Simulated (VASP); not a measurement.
Method: vdW-DF-cx, VASP's PBE PAW potentials (set 64) (plane waves; VASP 6.6.1).

VASP input:

**INCAR**
```
# general
SYSTEM   = Na
PREC     = Accurate
ENCUT    = 520
LREAL    = .FALSE.
LASPH    = .TRUE.
ICHARG   = 11

# electronic loop
EDIFF    = 1E-7
NELM     = 100
ALGO     = Normal

# smearing
ISMEAR   = 0
SIGMA    = 0.05

# functional
GGA      = CX
LUSE_VDW = .TRUE.
AGGAC    = 0.0

# output
LWAVE    = .FALSE.
LCHARG   = .FALSE.
LORBIT   = 11
```

KPOINTS:
```
k-points along high-symmetry lines
15
Line-mode
Reciprocal
  0.000000   0.000000   0.000000 ! GAMMA
  0.500000  -0.500000   0.500000 ! H

  0.500000  -0.500000   0.500000 ! H
  0.000000  -0.000000   0.500000 ! N

  0.000000  -0.000000   0.500000 ! N
  0.000000   0.000000   0.000000 ! GAMMA

  0.000000   0.000000   0.000000 ! GAMMA
  0.250000   0.250000   0.250000 ! P

  0.250000   0.250000   0.250000 ! P
  0.500000  -0.500000   0.500000 ! H

  0.250000   0.250000   0.250000 ! P
  0.000000  -0.000000   0.500000 ! N
```

### POSCAR
```
Na
1
   -2.1300000000     2.1300000000     2.1300000000
    2.1300000000    -2.1300000000     2.1300000000
    2.1300000000     2.1300000000    -2.1300000000
Na
1
Direct
  0.0000000000   0.0000000000   0.0000000000
```

POTCAR, in this order: Na_pv (PBE.64 set). Program: vasp_std. Read from the step before: CHGCAR.

Output

### OSZICAR
```
       N       E                     dE             d eps       ncg     rms          rms(c)
DAV:   1     0.229073635169E+02    0.22907E+02   -0.39236E+03  1260   0.813E+02
DAV:   2     0.118619859840E+01   -0.21721E+02   -0.21704E+02  1288   0.140E+02
DAV:   3     0.761106624700E+00   -0.42509E+00   -0.42509E+00  1757   0.282E+01
DAV:   4     0.758157263322E+00   -0.29494E-02   -0.29494E-02  1568   0.196E+00
DAV:   5     0.758109356124E+00   -0.47907E-04   -0.47907E-04  1589   0.217E-01
DAV:   6     0.758108011819E+00   -0.13443E-05   -0.13443E-05  1596   0.317E-02
DAV:   7     0.758107969891E+00   -0.41927E-07   -0.41965E-07  1470   0.518E-03
   1 F= 0.75810797E+00 E0= 0.75844464E+00  d E =-.673348E-03
```

**OUTCAR**
```
 val. band max:        1.1653387249   @ k =   0.0714   0.0714   0.4286

 cond. band min:       1.1850902825   @ k =   0.1071  -0.1071   0.5000



 k-point     1 :       0.0000    0.0000    0.0000
  band No.  band energies     occupation
      1     -24.6779      2.00000
      2     -24.6779      2.00000
      3     -24.6779      2.00000
      4      -2.8818      2.00000
      5      11.8239      0.00000
      6      11.8239      0.00000
      7      11.8239      0.00000

 k-point     2 :       0.0357   -0.0357    0.0357
  band No.  band energies     occupation
      1     -24.6784      2.00000
      2     -24.6781      2.00000
      3     -24.6781      2.00000
      4      -2.8382      2.00000
      5      11.2973      0.00000
      6      11.2973      0.00000
      7      11.7924      0.00000

 k-point     3 :       0.0714   -0.0714    0.0714
  band No.  band energies     occupation
      1     -24.6798      2.00000
      2     -24.6789      2.00000
      3     -24.6789      2.00000
      4      -2.7077      2.00000
      5      10.4413      0.00000
      6      10.4414      0.00000
      7      10.7496      0.00000

 k-point     4 :       0.1071   -0.1071    0.1071
  band No.  band energies     occupation
      1     -24.6820      2.00000
      2     -24.6801      2.00000
      3     -24.6801      2.00000
      4      -2.4910      2.00000
      5       9.5964      0.00000
      6       9.5964      0.00000
      7       9.7838      0.00000

 k-point     5 :       0.1429   -0.1429    0.1429
  band No.  band energies     occupation
      1     -24.6847      2.00000
      2     -24.6818      2.00000
      3     -24.6818      2.00000
      4      -2.1890      2.00000
      5       8.8113      0.00000
      6       8.8113      0.00000
      7       8.9004      0.00000

 k-point     6 :       0.1786   -0.1786    0.1786
  band No.  band energies     occupation
      1     -24.6877      2.00000
      2     -24.6838      2.00000
...
```

The density is held fixed in this step, so its total energy and stress have no physical meaning. Na is a metal: the printed band edges are only the highest filled and lowest empty levels among the k-points on the path, not a gap. The occupations also come from these points alone, so the true Fermi level must be taken from a run on a uniform mesh.

The compound is Na in the bcc structure. The cell was not relaxed at this level.
